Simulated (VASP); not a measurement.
# LuSe2 (R-3m) in VASP: further runs

Runs on LuSe2. Level: PBEsol. Tasks: relaxation of cell and atoms, single point.

Program: VASP 6.6.1. These are calculated values, not measurements. Logs are shortened: lines on timing, memory, paths and dates and some standing lists are left out, and cuts for length are marked.

## Step 1: The structure

It takes space group R-3m (No. 166, trigonal). The conventional cell has a = 4.084 Å, b = 4.084 Å, c = 16.056 Å, α = 90.00°, β = 90.00°, γ = 120.00°. Lu (site symmetry -3m) is surrounded by 6 Se at 2.76 Å. Se (site symmetry 3m) is surrounded by 3 Lu at 2.76 Å.

The cell was built by a generator and needn't be a form met in nature.

## Step 2: Relaxation of cell and atoms, PBEsol

INCAR reads:

```
SYSTEM = LuSe2
ALGO = Normal ; EDIFF = 1E-6
EDIFFG = -0.01 ; ENCUT = 600
GGA = PS ; IBRION = 2
ISIF = 3 ; ISMEAR = 0
LASPH = .TRUE. ; LCHARG = .FALSE.
LREAL = .FALSE. ; LWAVE = .FALSE.
NELM = 100 ; NSW = 50
PREC = Accurate ; SIGMA = 0.05
```

KPOINTS reads:

```
k-points
0
G
  10 10 10
  0 0 0
```

POSCAR reads:

```
LuSe2
1.0
    2.0422302706      1.1790821965      5.3521560667
   -2.0422302706      1.1790821965      5.3521560667
    0.0000000000     -2.3581643929      5.3521560667
Lu Se
1 2
Direct
    0.0000000000      0.0000000000      0.0000000000
    0.2443042974      0.2443042974      0.2443042974
    0.7556957026      0.7556957026      0.7556957026
```

Potentials or basis: VASP PAW PBE potentials, release 64 (Lu, Se).

Launch:

```bash
$ cat potpaw_PBE.64/Lu/POTCAR potpaw_PBE.64/Se/POTCAR > POTCAR
$ mpirun -np 1 vasp_std > vasp.out
```

OUTCAR:

```text
SYSTEM = LuSe2
   EDIFF = 1E-6
   EDIFFG = -0.01
   ENCUT = 600
   GGA = PS
   IBRION = 2
   ISIF = 3
   ISMEAR = 0
   LASPH = .TRUE.
   LREAL = .FALSE.
   NELM = 100
   NSW = 50
   PREC = Accurate

 ion  position               nearest neighbor table
   1  0.000  0.000  0.000-   3 2.76   2 2.76   3 2.76   3 2.76   2 2.76   2 2.76
   2  0.244  0.244  0.244-   1 2.76   1 2.76   1 2.76
   3  0.756  0.756  0.756-   1 2.76   1 2.76   1 2.76

  LATTYP: Found a trigonal (rhomboedric) cell.
 ALAT       =     5.8486335042
 COS(alpha) =     0.7561455988

  Lattice vectors:

 A1 = (   2.0422302706,   1.1790821965,   5.3521560667)
 A2 = (  -2.0422302706,   1.1790821965,   5.3521560667)
 A3 = (   0.0000000000,  -2.3581643929,   5.3521560667)

Analysis of symmetry for initial positions (statically):
=====================================================================
 Subroutine PRICEL returns:
 Original cell was already a primitive cell.

 Routine SETGRP: Setting up the symmetry group for a
 trigonal (rhombohedral) supercell.

 Subroutine GETGRP returns: Found 12 space group operations
 (whereof 12 operations were pure point group operations)
 out of a pool of 12 trial point group operations.

The static configuration has the point symmetry D_3d.

Analysis of symmetry for dynamics (positions and initial velocities):
=====================================================================
 Subroutine PRICEL returns:
 Original cell was already a primitive cell.

 Routine SETGRP: Setting up the symmetry group for a
 trigonal (rhombohedral) supercell.

 Subroutine GETGRP returns: Found 12 space group operations
 (whereof 12 operations were pure point group operations)
 out of a pool of 12 trial point group operations.

The dynamic configuration has the point symmetry D_3d.

 Subroutine INISYM returns: Found 12 space group operations
 (whereof 12 operations are pure point group operations),
 and found     1 'primitive' translations

----------------------------------------------------------------------------------------

                                     Primitive cell

  volume of cell :      77.3266

  direct lattice vectors                    reciprocal lattice vectors
     2.042230271  1.179082197  5.352156067     0.244830374  0.141352882  0.062280197
    -2.042230271  1.179082197  5.352156067    -0.244830374  0.141352882  0.062280197
     0.000000000 -2.358164393  5.352156067     0.000000000 -0.282705764  0.062280197

  length of vectors
     5.848633504  5.848633504  5.848633504     0.289484666  0.289484666  0.289484666

  position of ions in fractional coordinates (direct lattice)
     0.000000000  0.000000000  0.000000000
     0.244304297  0.244304297  0.244304297
     0.755695703  0.755695703  0.755695703

  ion indices of the primitive-cell ions
   primitive index   ion index
                 1           1
                 2           2
                 3           3

----------------------------------------------------------------------------------------

 KPOINTS: k-points

Automatic generation of k-mesh.
 Grid dimensions read from file:
 generate k-points for:   10   10   10

 Generating k-lattice:

  Cartesian coordinates                     Fractional coordinates (reciprocal lattice)
     0.024483037  0.014135288  0.006228020     0.100000000  0.000000000  0.000000000
    -0.024483037  0.014135288  0.006228020     0.000000000  0.100000000  0.000000000
     0.000000000 -0.028270576  0.006228020     0.000000000  0.000000000  0.100000000

  Length of vectors
     0.028948467  0.028948467  0.028948467

  Shift w.r.t. Gamma in fractional coordinates (k-lattice)
     0.000000000  0.000000000  0.000000000

 Subroutine IBZKPT returns following result:
 ===========================================

 Found    116 irreducible k-points:

 Following reciprocal coordinates:
            Coordinates               Weight
  0.000000  0.000000  0.000000      1.000000
  0.100000  0.000000  0.000000      6.000000
  0.200000  0.000000  0.000000      6.000000
  0.300000 -0.000000  0.000000      6.000000
  0.400000 -0.000000 -0.000000      6.000000
  0.500000 -0.000000  0.000000      3.000000
[... 16 lines left out ...]
  0.300000  0.300000  0.000000      6.000000
  0.400000  0.300000 -0.000000     12.000000
 [... further k-points ...]
   k-points           NKPTS =    116   k-points in BZ     NKDIM =    116   number of bands    NBANDS=     22
   number of dos      NEDOS =    301   number of ions     NIONS =      3
   total plane-waves  NPLWV = 110592
   dimension x,y,z NGX =    48 NGY =   48 NGZ =   48
   dimension x,y,z NGXF=    96 NGYF=   96 NGZF=   96
   ions per type =               1   2
   NGX,Y,Z   is equivalent  to a cutoff of  13.64, 13.64, 13.64 a.u.
   NGXF,Y,Z  is equivalent  to a cutoff of  27.29, 27.29, 27.29 a.u.
 SYSTEM =  LuSe2
   PREC   = accura    normal or accurate (medium, high low for compatibility)
   ISTART =      0    job   : 0-new  1-cont  2-samecut
   ICHARG =      2    charge: 1-file 2-atom 10-const
   ISPIN  =      1    spin polarized calculation?
   LNONCOLLINEAR =      F non collinear calculations
   LSORBIT =      F    spin-orbit coupling
   LASPH  =      T    aspherical Exc in radial PAW
   ENCUT  =  600.0 eV  44.10 Ry    6.64 a.u.  11.68 11.68 11.68*2*pi/ulx,y,z
   NELM   =    100;   NELMIN=  2; NELMDL= -5     # of ELM steps
   EDIFF  = 0.1E-05   stopping-criterion for ELM
   LREAL  =      F    real-space projection
   EDIFFG = -.1E-01   stopping-criterion for IOM
   NSW    =     50    number of steps for IOM
   IBRION =      2    ionic relax: 0-MD 1-quasi-New 2-CG
   NFREE  =      1    steps in history (QN), initial steepest desc. (CG)
   ISIF   =      3    stress and relaxation
   ISYM   =      2    0-nonsym 1-usesym 2-fastsym
   POTIM  = 0.5000    time-step for ionic-motion
   TEBEG  =    0.0;   TEEND  =   0.0 temperature during run
   PSTRESS=    0.0 pullay stress
   NELECT =      37.0000    total number of electrons
   NUPDOWN=      -1.0000    fix difference up-down
   EMIN   =  10.00;   EMAX   =-10.00  energy-range for DOS
   EFERMI =   0.00;   METHOD = LEGACY
   ISMEAR =     0;   SIGMA  =   0.05  broadening in eV -4-tet -1-fermi 0-gaus
   EFERMI_NEDOS =   21; number of points for ismear=-14 and -15
   IALGO  =     38    algorithm
   IMIX   =      4    mixing-type and parameters
     AMIX     =   0.40;   BMIX     =  1.00
     AMIX_MAG =   1.60;   BMIX_MAG =  1.00
  volume/ion in A,a.u.               =      25.78       173.94
  Fermi-wavevector in a.u.,A,eV,Ry     =   1.280459  2.419717 22.307788  1.639576
  Thomas-Fermi vector in A             =   2.412886
   LORBIT       =      0    0 simple, 1 ext, 2 COOP (PROOUT), +10 PAW based schemes
   GGA     = PS    functional components
   LHFCALC =     F    Hartree Fock is set to
   AEXX    =    0.0000 exact exchange contribution
   IVDW    =     0    specifies the selected vdW correction
   LEPSILON=     F    determine dielectric tensor
   LRPA    =     F    only Hartree local field effects (RPA)
 conjugate gradient relaxation of ions
 non-spin polarized calculation
 Gauss-broadening in eV      SIGMA  =   0.05
  energy-cutoff  :      600.00
  volume of cell :       77.33
 maximum number of plane-waves:      2599
   NGX = 23   NGY = 23   NGZ = 23

--------------------------------------- Ionic step        1  -------------------------------------------

 number of electron      36.9999999 magnetization

 Free energy of the ion-electron system (eV)
  ---------------------------------------------------
  ext. energy  EPLUGINS =         0.00000000
  ---------------------------------------------------
  free energy    TOTEN  =       -16.32020996 eV

  energy without entropy =      -16.31712625  energy(sigma->0) =      -16.31866811

------------------------ aborting loop because EDIFF is reached ----------------------------------------

  FORCE on cell =-STRESS in cart. coord.  units (eV):
  Direction    XX          YY          ZZ          XY          YZ          ZX
  --------------------------------------------------------------------------------------
  -------------------------------------------------------------------------------------
  Total        0.1270739      0.1270739      0.1239949      0.0000000      0.0000000      0.0000000
  in kB        2.6329229      2.6329229      2.5691277      0.0000000      0.0000000      0.0000000
  external PRESSURE =       2.6116578 kB  Pullay stress =       0.0000000 kB
[... 59 lines left out ...]
  energy  without entropy=      -16.3171974927  energy(sigma->0) =      -16.31875124

--------------------------------------- Ionic step        3  -------------------------------------------

 number of electron      36.9999999 magnetization

 Free energy of the ion-electron system (eV)
  ---------------------------------------------------
  ext. energy  EPLUGINS =         0.00000000
  ---------------------------------------------------
  free energy    TOTEN  =       -16.32042911 eV

  energy without entropy =      -16.31733276  energy(sigma->0) =      -16.31888093

 E-fermi :   1.8996     XC(G=0):  -9.9150

 val. band max:        1.8934342492   @ k =   0.3000   0.1000   0.0000
 cond. band min:       1.9033080923   @ k =   0.3000   0.3000   0.2000
 fundamental gap:      0.0098738431
 Fermi energy:         1.8995505202

 k-point     1 :       0.0000    0.0000    0.0000
  band No.  band energies     occupation
      1     -53.3829      2.00000
      2     -24.1341      2.00000
      3     -24.0285      2.00000
      4     -24.0285      2.00000
      5     -10.9337      2.00000
      6      -9.1489      2.00000
[... 574 lines left out ...]
      6      -9.5843      2.00000
[... 14 lines left out ...]
     21       6.2425      0.00000
     22       6.7339      0.00000

 [... further k-points ...]

------------------------ aborting loop because EDIFF is reached ----------------------------------------

  FORCE on cell =-STRESS in cart. coord.  units (eV):
  Direction    XX          YY          ZZ          XY          YZ          ZX
  --------------------------------------------------------------------------------------
  -------------------------------------------------------------------------------------
  Total       -0.0074753     -0.0074753      0.0029079     -0.0000000      0.0000000     -0.0000000
  in kB       -0.1543795     -0.1543795      0.0600530     -0.0000000      0.0000000     -0.0000000
  external PRESSURE =      -0.0829020 kB  Pullay stress =       0.0000000 kB
[... 18 lines left out ...]
  FREE ENERGIE OF THE ION-ELECTRON SYSTEM (eV)
  ---------------------------------------------------
  free  energy   TOTEN  =       -16.3204291088 eV

  energy  without entropy=      -16.3173327604  energy(sigma->0) =      -16.31888093

 reached required accuracy - stopping structural energy minimisation
```

Wall time 14 min (1 thread of AMD EPYC 9R45 (Zen 5), shared host); peak memory 0.52 GiB.

What came out:

```
Free energy                            : -16.3204 eV
Relaxed volume                         : 25.86 Å³/atom
Relaxed cell                           : a = 5.855 Å, b = 5.855 Å, c = 5.855 Å, α = 40.88°, β = 40.88°, γ = 40.88°
Space group after relaxing (to 0.05 Å) : R-3m (No. 166)
Energy gained by relaxing              : 0.1 meV/atom
Ionic steps                            : 3
Pressure after relaxing                : 0.0 GPa
Band gap on the k mesh                 : none (metal or under the smearing width)
```

Forces in eV/Å, atoms in the order of the input:
```
Lu   0.000  0.000  0.000
Se   0.000  0.000 -0.002
Se   0.000  0.000  0.002
```

Step by step:
| step | energy change (eV) | largest force (eV/Å) | pressure (GPa) | volume (Å³) |
| --- | --- | --- | --- | --- |
| 1 | 0.0000 | 0.0274 | 0.26 | 77.33 |
| 2 | -0.0001 | 0.0192 | -0.14 | 77.80 |
| 3 | -0.0002 | 0.0024 | -0.01 | 77.58 |

Final structure:
```cif
data_structure
_symmetry_space_group_name_H-M 'P 1'
_symmetry_Int_Tables_number 1
_cell_length_a 5.8549
_cell_length_b 5.8549
_cell_length_c 5.8549
_cell_angle_alpha 40.875
_cell_angle_beta 40.875
_cell_angle_gamma 40.875
_cell_volume 77.58
loop_
_atom_site_label
_atom_site_type_symbol
_atom_site_fract_x
_atom_site_fract_y
_atom_site_fract_z
_atom_site_occupancy
Lu1 Lu 0.00000 0.00000 0.00000 1
Se1 Se 0.24426 0.24426 0.24426 1
Se2 Se 0.75574 0.75574 0.75574 1
```

Caveat: the PAW data sets were made with another functional, which shifts forces and pressure a little.

## Step 3: Single point, PBEsol

This run uses another cell than the first one, of 24.74 Å³/atom, 0.960 times its volume.

INCAR reads:

```
SYSTEM = LuSe2
PREC = Accurate
ENCUT = 520
EDIFF = 1E-7
ISMEAR = 0
SIGMA = 0.05
LREAL = .FALSE.
LASPH = .TRUE.
NELM = 100
ALGO = Normal
ISIF = 2
LWAVE = .FALSE.
LCHARG = .FALSE.
GGA = PS
NBANDS = 26
```

KPOINTS reads:

```
regular mesh
0
G
  10 10 10
  0 0 0
```

POSCAR reads:

```
LuSe2
1.0
    2.0268599511      1.1702081385      5.2162925115
   -2.0268599511      1.1702081385      5.2162925115
    0.0000000000     -2.3404162767      5.2162925116
Lu Se
1 2
Direct
    0.0000000000      0.0000000000      0.0000000000
    0.2422134118      0.2422134118      0.2422134118
    0.7577865882      0.7577865882      0.7577865882
```

Potentials or basis: VASP PAW PBE potentials, release 64 (Lu, Se).

Launch:

```bash
$ cat potpaw_PBE.64/Lu/POTCAR potpaw_PBE.64/Se/POTCAR > POTCAR
$ mpirun -np 1 vasp_std > vasp.out
```

Wall time 6.5 min (1 thread of AMD EPYC 9R45 (Zen 5), shared host); peak memory 0.46 GiB.

Results (log left out):

```
Free energy            : -16.3005 eV
Pressure               : 2.1 GPa
Largest force          : 0.032 eV/Å
Band gap on the k mesh : none (metal or under the smearing width)
```

Forces on the atoms (eV/Å):
```
Lu   0.000  0.000  0.000
Se   0.000  0.000 -0.032
Se   0.000  0.000  0.032
```

Levels at points of the mesh, in eV from the Fermi level:
| k point | band 16 | band 17 | band 18 | band 19 | band 20 | band 21 | band 22 | band 23 |
| --- | --- | --- | --- | --- | --- | --- | --- | --- |
| (0.00, 0.00, 0.00) | -2.34 | 0.34 | 0.34 | 1.19 | 3.08 | 3.08 | 4.11 | 4.71 |
| (0.50, 0.00, 0.00) | -2.60 | -2.27 | -1.27 | -0.58 | 3.29 | 4.79 | 4.89 | 6.27 |
| (0.50, 0.50, 0.00) | -1.68 | -1.27 | -0.17 | 0.24 | 1.75 | 4.27 | 4.99 | 6.02 |
| (0.50, 0.50, 0.50) | -1.93 | -1.57 | -0.46 | -0.46 | 2.64 | 3.29 | 3.29 | 6.00 |

Caveat: the PAW data sets were made with another functional, which shifts forces and pressure a little.
